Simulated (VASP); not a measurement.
Method: r2SCAN meta-GGA, VASP's PBE PAW potentials (set 64) (plane waves; VASP 6.6.1).

VASP ran on this input.

KPOINTS:
```
Automatic mesh
0
Gamma
5 5 1
0 0 0
```

**INCAR**
```
# general
SYSTEM =SnTe(100) slab
PREC   =Normal
ENCUT  =400
LREAL  =F
LASPH  =T

# electronic loop
EDIFF  =1E-6
NELM   =100
NELMIN =4
ALGO   =Normal
LMAXMIX=4
LMIXTAU=T

# smearing
ISMEAR =0
SIGMA  =0.05

# functional
METAGGA=R2SCAN

# output
LWAVE  =F
LCHARG =F
LORBIT =11
LVHAR  =T

# other
LDIPOL =T
IDIPOL =3
DIPOL  =0.5 0.5 0.5
```

**POSCAR**
```
SnTe(100) slab
1
    4.5043447066     0.0000000000     0.0000000000
    0.0000000000     4.5043447066     0.0000000000
    0.0000000000     0.0000000000    27.8591308384
Sn Te
4 4
Direct
  0.0000000000   0.5000000000   0.3347386614
  0.5000000000   0.0000000000   0.4349230693
  0.0000000000   0.5000000000   0.5650769307
  0.5000000000   0.0000000000   0.6652613386
  0.0000000000   0.5000000000   0.4405048065
  0.5000000000   0.0000000000   0.3281914321
  0.0000000000   0.5000000000   0.6718085679
  0.5000000000   0.0000000000   0.5594951935
```

POTCAR, in this order: Sn_d Te (PBE.64 set). Program: vasp_std. Read from the step before: WAVECAR.

Output of the run:

**OUTCAR**
```
 ion  position               nearest neighbor table
   1  0.000  0.500  0.335-   5 2.95   6 3.19   6 3.19   6 3.19   6 3.19
   2  0.500  0.000  0.435-   6 2.97   5 3.19   5 3.19   5 3.19   5 3.19   8 3.47
   3  0.000  0.500  0.565-   7 2.97   8 3.19   8 3.19   8 3.19   8 3.19   5 3.47
   4  0.500  0.000  0.665-   8 2.95   7 3.19   7 3.19   7 3.19   7 3.19
   5  0.000  0.500  0.441-   1 2.95   2 3.19   2 3.19   2 3.19   2 3.19   3 3.47
   6  0.500  0.000  0.328-   2 2.97   1 3.19   1 3.19   1 3.19   1 3.19
   7  0.000  0.500  0.672-   3 2.97   4 3.19   4 3.19   4 3.19   4 3.19
   8  0.500  0.000  0.559-   4 2.95   3 3.19   3 3.19   3 3.19   3 3.19   2 3.47
  LATTYP: Found a simple tetragonal cell.
 ALAT       =     4.5043447066
 C/A-ratio  =     6.1849464579
 Subroutine PRICEL returns:
 Original cell was already a primitive cell.
 Subroutine GETGRP returns: Found 16 space group operations
The static configuration has the point symmetry D_2d.
 The point group associated with its full space group is D_4h.
The dynamic configuration has the point symmetry D_2d.
 Subroutine INISYM returns: Found 16 space group operations
 Subroutine IBZKPT returns following result:
 Found      6 irreducible k-points:

 Following reciprocal coordinates:
            Coordinates               Weight
  0.000000  0.000000  0.000000      1.000000
...
```

OSZICAR:
```
       N       E                     dE             d eps       ncg     rms          rms(c)
DAV:   1    -0.202304706141E+03   -0.20230E+03   -0.80561E-06   608   0.341E-02    0.272E-03
DAV:   2    -0.202304701587E+03    0.45539E-05   -0.16348E-06   424   0.111E-02    0.173E-03
DAV:   3    -0.202304701207E+03    0.38030E-06   -0.57074E-07   384   0.554E-03    0.153E-03
DAV:   4    -0.202304703033E+03   -0.18256E-05   -0.29679E-07   344   0.889E-03    0.562E-04
DAV:   5    -0.202304703114E+03   -0.81760E-07   -0.65533E-07   392   0.516E-03
   1 F= -.20230470E+03 E0= -.20230470E+03  d E =-.123844E-11
```

File OUTCAR:
```
------------------------ aborting loop because EDIFF is reached ----------------------------------------
  FORCE on cell =-STRESS in cart. coord.  units (eV):
  Direction    XX          YY          ZZ          XY          YZ          ZX
  --------------------------------------------------------------------------------------
  Total        1.0448190      1.0448190     -0.1618735      0.0000000      0.0000000      0.0000000
  in kB        2.9615622      2.9615622     -0.4588339      0.0000000      0.0000000      0.0000000
  external PRESSURE =       1.8214302 kB  Pullay stress =       0.0000000 kB
  volume of cell :      565.24
      direct lattice vectors                 reciprocal lattice vectors
     4.504344707  0.000000000  0.000000000     0.222007876  0.000000000  0.000000000
     0.000000000  4.504344707  0.000000000     0.000000000  0.222007876  0.000000000
     0.000000000  0.000000000 27.859130838     0.000000000  0.000000000  0.035894874
 POSITION                                       TOTAL-FORCE (eV/Angst)
 -----------------------------------------------------------------------------------
      0.00000      2.25217      9.32553         0.000000      0.000000      0.006991
      2.25217      0.00000     12.11658         0.000000     -0.000000     -0.021120
      0.00000      2.25217     15.74255         0.000000     -0.000000      0.021120
      2.25217      0.00000     18.53360        -0.000000     -0.000000     -0.006991
      0.00000      2.25217     12.27208         0.000000     -0.000000      0.004619
      2.25217      0.00000      9.14313         0.000000      0.000000      0.025762
      0.00000      2.25217     18.71600         0.000000     -0.000000     -0.025762
      2.25217      0.00000     15.58705         0.000000      0.000000     -0.004619
 -----------------------------------------------------------------------------------
    total drift:                                0.000000      0.000000      0.000000
  FREE ENERGIE OF THE ION-ELECTRON SYSTEM (eV)
  ---------------------------------------------------
  free  energy   TOTEN  =      -202.3047031144 eV

  energy  without entropy=     -202.3047031144  energy(sigma->0) =     -202.30470311

 total charge

# of ion       s       p       d       tot
------------------------------------------
    1        1.341   0.757   9.974  12.072
    2        1.348   0.747   9.980  12.075
    3        1.348   0.747   9.980  12.075
    4        1.341   0.757   9.974  12.072
    5        1.381   2.011   0.029   3.421
    6        1.384   2.011   0.024   3.419
    7        1.384   2.011   0.024   3.419
    8        1.381   2.011   0.029   3.421
--------------------------------------------------
tot         10.910  11.050  40.014  61.974
```
(Selected blocks of OUTCAR.)

The cell is a thin slab with vacuum, built from SnTe (rock salt, which distorts at low temperature): (100) face.
